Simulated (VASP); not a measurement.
Output of a VASP run:

### OUTCAR
```
 ion  position               nearest neighbor table
   1  0.000  0.000  0.500-   3 2.92   4 2.92   4 2.92   3 2.92   4 2.92   3 2.92   2 2.97   2 2.97
  LATTYP: Found a hexagonal cell.
 ALAT       =     4.3514342474
 C/A-ratio  =     1.3642932697
 Subroutine PRICEL returns:
 Original cell was already a primitive cell.
 Subroutine GETGRP returns: Found 24 space group operations
The static configuration has the point symmetry D_3d.
 The point group associated with its full space group is D_6h.
The dynamic configuration has the point symmetry D_3d.
The overall configuration has the point symmetry D_3d.
 Subroutine INISYM returns: Found 24 space group operations
 Subroutine IBZKPT returns following result:
 Found     30 irreducible k-points:

 Following reciprocal coordinates:
            Coordinates               Weight
  0.000000  0.000000  0.000000      1.000000
  0.125000  0.000000  0.000000      6.000000
  0.250000  0.000000  0.000000      6.000000
  0.375000  0.000000  0.000000      6.000000
  0.500000  0.000000  0.000000      3.000000
  0.125000  0.125000  0.000000      6.000000
  0.250000  0.125000  0.000000     12.000000
  0.375000  0.125000  0.000000     12.000000
  0.250000  0.250000  0.000000      6.000000
  0.375000  0.250000  0.000000      6.000000
  0.000000  0.000000  0.200000      2.000000
  0.125000  0.000000  0.200000     12.000000
  0.250000  0.000000  0.200000     12.000000
  0.375000  0.000000  0.200000     12.000000
  0.500000  0.000000  0.200000      6.000000
  0.125000  0.125000  0.200000     12.000000
  0.250000  0.125000  0.200000     24.000000
  0.375000  0.125000  0.200000     24.000000
  0.250000  0.250000  0.200000     12.000000
  0.375000  0.250000  0.200000     12.000000
  0.000000  0.000000  0.400000      2.000000
  0.125000  0.000000  0.400000     12.000000
  0.250000  0.000000  0.400000     12.000000
  0.375000  0.000000  0.400000     12.000000
  0.500000  0.000000  0.400000      6.000000
  0.125000  0.125000  0.400000     12.000000
  0.250000  0.125000  0.400000     24.000000
  0.375000  0.125000  0.400000     24.000000
  0.250000  0.250000  0.400000     12.000000
  0.375000  0.250000  0.400000     12.000000
   k-points           NKPTS =     30   k-points in BZ     NKDIM =     30   number of bands    NBANDS=     25
   number of dos      NEDOS =    301   number of ions     NIONS =      4
   total plane-waves  NPLWV =  49152
   dimension x,y,z NGX =    32 NGY =   32 NGZ =   48
   dimension x,y,z NGXF=    64 NGYF=   64 NGZF=   96
   ions per type =               2   2
   PREC   = accura    normal or accurate (medium, high low for compatibility)
   ISTART =      0    job   : 0-new  1-cont  2-samecut
   ICHARG =      2    charge: 1-file 2-atom 10-const
   ISPIN  =      2    spin polarized calculation?
   LNONCOLLINEAR =      F non collinear calculations
   LSORBIT =      F    spin-orbit coupling
   INIWAV =      1    electr: 0-lowe 1-rand  2-diag
   ENCUT  =  520.0 eV  38.22 Ry    6.18 a.u.   8.09  8.09 11.04*2*pi/ulx,y,z
   NELM   =    100;   NELMIN=  2; NELMDL= -5     # of ELM steps
   EDIFF  = 0.1E-06   stopping-criterion for ELM
   LREAL  =      F    real-space projection
   NLSPLINE    = F    spline interpolate recip. space projectors
   LMAXMIX     =    4 max onsite mixed and CHGCAR
   VOSKOWN=      0    Vosko Wilk Nusair interpolation
   EDIFFG = -.1E-01   stopping-criterion for IOM
   NSW    =     30    number of steps for IOM
   NBLOCK =      1;   KBLOCK =     30    inner block; outer block
   IBRION =      2    ionic relax: 0-MD 1-quasi-New 2-CG
   NFREE  =      1    steps in history (QN), initial steepest desc. (CG)
   ISIF   =      4    stress and relaxation
   ISYM   =      2    0-nonsym 1-usesym 2-fastsym
   TEIN   =    0.0    initial temperature
   TEBEG  =    0.0;   TEEND  =   0.0 temperature during run
   SMASS  =  -3.00    Nose mass-parameter (am)
   PSTRESS=    0.0 pullay stress
   NELECT =      36.0000    total number of electrons
...
```

### OSZICAR
```
       N       E                     dE             d eps       ncg     rms          rms(c)
DAV:   1     0.299990831808E+03    0.29999E+03   -0.19244E+04  3560   0.138E+03
DAV:   2     0.249359113800E+01   -0.29750E+03   -0.28833E+03  3110   0.368E+02
DAV:   3    -0.139316789805E+02   -0.16425E+02   -0.15887E+02  3755   0.904E+01
DAV:   4    -0.143470811370E+02   -0.41540E+00   -0.41346E+00  3337   0.131E+01
DAV:   5    -0.143549317545E+02   -0.78506E-02   -0.78476E-02  3627   0.226E+00    0.126E+01
DAV:   6    -0.168438149000E+02   -0.24889E+01   -0.33703E+01  3237   0.529E+01    0.234E+01
DAV:   7    -0.128076771524E+02    0.40361E+01   -0.14773E+01  3140   0.395E+01    0.583E+00
DAV:   8    -0.129648971078E+02   -0.15722E+00   -0.85313E-01  3134   0.480E+00    0.283E+00
DAV:   9    -0.129561063064E+02    0.87908E-02   -0.19073E-01  3202   0.371E+00    0.120E+00
DAV:  10    -0.129613374393E+02   -0.52311E-02   -0.20572E-02  3230   0.867E-01    0.821E-01
DAV:  11    -0.129632602914E+02   -0.19229E-02   -0.20054E-03  3489   0.372E-01    0.450E-01
DAV:  12    -0.129640912816E+02   -0.83099E-03   -0.22561E-03  3314   0.418E-01    0.144E-01
DAV:  13    -0.129641180936E+02   -0.26812E-04   -0.44147E-04  3301   0.156E-01    0.113E-01
DAV:  14    -0.129641812696E+02   -0.63176E-04   -0.14383E-04  3127   0.112E-01    0.363E-02
DAV:  15    -0.129641851843E+02   -0.39147E-05   -0.26923E-05  3374   0.383E-02    0.112E-02
DAV:  16    -0.129641854236E+02   -0.23930E-06   -0.16018E-06  3154   0.872E-03    0.359E-03
DAV:  17    -0.129641858902E+02   -0.46667E-06   -0.34494E-07  2730   0.431E-03    0.240E-03
DAV:  18    -0.129641855977E+02    0.29251E-06   -0.62536E-08  1558   0.202E-03    0.787E-04
DAV:  19    -0.129641856456E+02   -0.47923E-07   -0.10630E-08  1550   0.862E-04
   1 F= -.12964186E+02 E0= -.12964865E+02  d E =-.129642E+02  mag=    -7.0037
```

**OUTCAR**
```
------------------------ aborting loop because EDIFF is reached ----------------------------------------
  FORCE on cell =-STRESS in cart. coord.  units (eV):
  Direction    XX          YY          ZZ          XY          YZ          ZX
  --------------------------------------------------------------------------------------
  Total       -1.7322343     -1.7322344     -1.6931858      0.0000000     -0.0000000      0.0000000
  in kB      -28.5089740    -28.5089753    -27.8663165      0.0000000     -0.0000000      0.0000000
  external PRESSURE =     -28.2947553 kB  Pullay stress =       0.0000000 kB
  volume of cell :       97.35
      direct lattice vectors                 reciprocal lattice vectors
     2.175717084 -3.768452624  0.000000000     0.229809291 -0.132680453  0.000000000
     2.175717084  3.768452624  0.000000000     0.229809291  0.132680453  0.000000000
     0.000000000  0.000000000  5.936632457     0.000000000  0.000000000  0.168445665
 POSITION                                       TOTAL-FORCE (eV/Angst)
 -----------------------------------------------------------------------------------
      0.00000      0.00000      2.96832         0.000000     -0.000000      0.000000
      0.00000      0.00000      0.00000        -0.000000      0.000000      0.000000
      2.17572      1.25615      1.48416         0.000000      0.000000      0.000000
      2.17572     -1.25615      4.45247        -0.000000      0.000000     -0.000000
 -----------------------------------------------------------------------------------
    total drift:                                0.000000     -0.000000      0.000000
  FREE ENERGIE OF THE ION-ELECTRON SYSTEM (eV)
  ---------------------------------------------------
  free  energy   TOTEN  =       -12.9641856456 eV

  energy  without entropy=      -12.9662224134  energy(sigma->0) =      -12.96486457

 total charge

# of ion       s       p       d       tot
------------------------------------------
    1        0.270   6.166   5.047  11.482
    2        0.270   6.166   5.047  11.482
    3        1.199   1.245   0.027   2.471
    4        1.199   1.245   0.027   2.471
--------------------------------------------------
tot          2.937  14.822  10.148  27.906

 magnetization (x)

# of ion       s       p       d       tot
------------------------------------------
    1       -0.044  -0.019  -3.471  -3.534
    2       -0.044  -0.019  -3.471  -3.534
    3       -0.022   0.149  -0.005   0.122
    4       -0.022   0.149  -0.005   0.122
--------------------------------------------------
tot         -0.132   0.261  -6.952  -6.823

 reached required accuracy - stopping structural energy minimisation
```
(Selected blocks of OUTCAR.)

### POSCAR
```
MnSb
1
    2.1757170842    -3.7684526239     0.0000000000
    2.1757170842     3.7684526239     0.0000000000
    0.0000000000     0.0000000000     5.9366324574
Mn Sb
2 2
Direct
  0.0000000000   0.0000000000   0.5000000000
  0.0000000000   0.0000000000   0.0000000000
  0.3333330000   0.6666670000   0.2500000000
  0.6666670000   0.3333330000   0.7500000000
```

**Question.** Write an INCAR and KPOINTS that could have produced this output.

**Answer.** This is not unique; one that fits is the input of the run itself, vdW-DF2, plane waves, VASP's PBE PAW potentials (set 64).

### INCAR
```
# general
SYSTEM  =MnSb
PREC    =Accurate
ENCUT   =520
LREAL   =.False.
LASPH   =.True.

# electronic loop
EDIFF   =1E-7
NELM    =100
ALGO    =Normal
LMAXMIX =4

# smearing
ISMEAR  =1
SIGMA   =0.1

# functional
GGA     =ML
LUSE_VDW=.True.
AGGAC   =0.0
ZAB_VDW =-1.8867

# spin
ISPIN   =2
MAGMOM  =2*-3.4 2*0.1

# ions
IBRION  =2
NSW     =30
ISIF    =4
EDIFFG  =-0.01

# output
LWAVE   =.False.
LCHARG  =.False.
LORBIT  =10
```

**KPOINTS**
```
Automatic mesh
0
Gamma
8 8 5
0 0 0
```

POTCAR, in this order: Mn_pv Sb (PBE.64 set). Program: vasp_std.

The compound is MnSb in the NiAs type structure. This cell is one point of a volume scan, at 1.06 of the reference volume.
